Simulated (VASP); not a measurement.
Level of theory: AM05 GGA, VASP's PBE PAW potentials (set 64) (plane waves; VASP 6.6.1).

The input files of a VASP run:

KPOINTS:
```
Automatic mesh
0
Gamma
12 12 12
0 0 0
```

### INCAR
```
SYSTEM = ZrN
PREC = Accurate; ENCUT = 520; LREAL = F
LASPH = T
EDIFF = 1E-6; NELM = 100; ALGO = Normal
LMAXMIX = 4
ISMEAR = 1; SIGMA = 0.1
GGA = AM
ISIF = 2
LWAVE = F; LCHARG = F
```

File POSCAR:
```
ZrN
1.0
  0.0000000000   2.3358000000   2.3358000000
  2.3358000000   0.0000000000   2.3358000000
  2.3358000000   2.3358000000   0.0000000000
Zr N
1 1
Cart
  0.0000000000   0.0000000000   0.0000000000
  2.3358000000   2.3358000000   2.3358000000
```

POTCAR, in this order: Zr_sv N (PBE.64 set). Program: vasp_std.

The run wrote:

### OUTCAR
```
 ion  position               nearest neighbor table
   1  0.000  0.000  0.000-   2 2.34   2 2.34   2 2.34   2 2.34   2 2.34   2 2.34
   2  0.500  0.500  0.500-   1 2.34   1 2.34   1 2.34   1 2.34   1 2.34   1 2.34
  LATTYP: Found a face centered cubic cell.
 ALAT       =     4.6716000000
 Subroutine PRICEL returns:
 Original cell was already a primitive cell.
 Subroutine GETGRP returns: Found 48 space group operations
The static configuration has the point symmetry O_h .
The dynamic configuration has the point symmetry O_h .
 Subroutine INISYM returns: Found 48 space group operations
 Subroutine IBZKPT returns following result:
 Found     72 irreducible k-points:

 Following reciprocal coordinates:
            Coordinates               Weight
  0.000000  0.000000  0.000000      1.000000
  0.083333  0.000000  0.000000      8.000000
  0.166667  0.000000  0.000000      8.000000
  0.250000  0.000000  0.000000      8.000000
  0.333333  0.000000  0.000000      8.000000
  0.416667  0.000000  0.000000      8.000000
  0.500000  0.000000  0.000000      4.000000
  0.083333  0.083333  0.000000      6.000000
  0.166667  0.083333  0.000000     24.000000
  0.250000  0.083333  0.000000     24.000000
  0.333333  0.083333  0.000000     24.000000
  0.416667  0.083333  0.000000     24.000000
  0.500000  0.083333  0.000000     24.000000
 -0.416667  0.083333  0.000000     24.000000
 -0.333333  0.083333  0.000000     24.000000
 -0.250000  0.083333  0.000000     24.000000
 -0.166667  0.083333  0.000000     24.000000
 -0.083333  0.083333  0.000000     12.000000
  0.166667  0.166667  0.000000      6.000000
  0.250000  0.166667  0.000000     24.000000
  0.333333  0.166667  0.000000     24.000000
  0.416667  0.166667  0.000000     24.000000
  0.500000  0.166667  0.000000     24.000000
 -0.416667  0.166667  0.000000     24.000000
...
```

### OSZICAR
```
       N       E                     dE             d eps       ncg     rms          rms(c)
DAV:   1     0.127444852881E+03    0.12744E+03   -0.94453E+03  1728   0.140E+03
DAV:   2    -0.170916990022E+02   -0.14454E+03   -0.13781E+03  2096   0.364E+02
DAV:   3    -0.238312414947E+02   -0.67395E+01   -0.66644E+01  2368   0.766E+01
DAV:   4    -0.241141571268E+02   -0.28292E+00   -0.28274E+00  2380   0.138E+01
DAV:   5    -0.241187430181E+02   -0.45859E-02   -0.45846E-02  2328   0.169E+00    0.201E+01
DAV:   6    -0.210906220739E+02    0.30281E+01   -0.16334E+01  2124   0.313E+01    0.859E+00
DAV:   7    -0.209791036975E+02    0.11152E+00   -0.11429E+00  2192   0.838E+00    0.567E+00
DAV:   8    -0.209516910477E+02    0.27413E-01   -0.26121E-01  2028   0.445E+00    0.931E-01
DAV:   9    -0.209450477274E+02    0.66433E-02   -0.70969E-02  2160   0.168E+00    0.476E-01
DAV:  10    -0.209441182276E+02    0.92950E-03   -0.58354E-03  2060   0.794E-01    0.186E-01
DAV:  11    -0.209440937101E+02    0.24518E-04   -0.44487E-04  2048   0.218E-01    0.272E-02
DAV:  12    -0.209440923024E+02    0.14076E-05   -0.83501E-06  2312   0.329E-02    0.122E-02
DAV:  13    -0.209440922289E+02    0.73532E-07   -0.64348E-07  1188   0.883E-03
   1 F= -.20944092E+02 E0= -.20944368E+02  d E =0.828765E-03
```

File OUTCAR:
```
------------------------ aborting loop because EDIFF is reached ----------------------------------------
  FORCE on cell =-STRESS in cart. coord.  units (eV):
  Direction    XX          YY          ZZ          XY          YZ          ZX
  --------------------------------------------------------------------------------------
  Total       -2.8567629     -2.8567629     -2.8567629      0.0000000      0.0000000     -0.0000000
  in kB     -179.5758073   -179.5758073   -179.5758073      0.0000000      0.0000000     -0.0000000
  external PRESSURE =    -179.5758073 kB  Pullay stress =       0.0000000 kB
  volume of cell :       25.49
      direct lattice vectors                 reciprocal lattice vectors
     0.000000000  2.335800000  2.335800000    -0.214059423  0.214059423  0.214059423
     2.335800000  0.000000000  2.335800000     0.214059423 -0.214059423  0.214059423
     2.335800000  2.335800000  0.000000000     0.214059423  0.214059423 -0.214059423
  FREE ENERGIE OF THE ION-ELECTRON SYSTEM (eV)
  ---------------------------------------------------
  free  energy   TOTEN  =       -20.9440922289 eV

  energy  without entropy=      -20.9449209942  energy(sigma->0) =      -20.94436848
```
(Selected blocks of OUTCAR.)

The compound is ZrN in the rock salt structure. The cell was not relaxed at this level. The run is one of a series of settings (GGA = AM against the base run), some of them coarse on purpose. The electron count is odd and the run is not spin-polarised, which forces a metal.
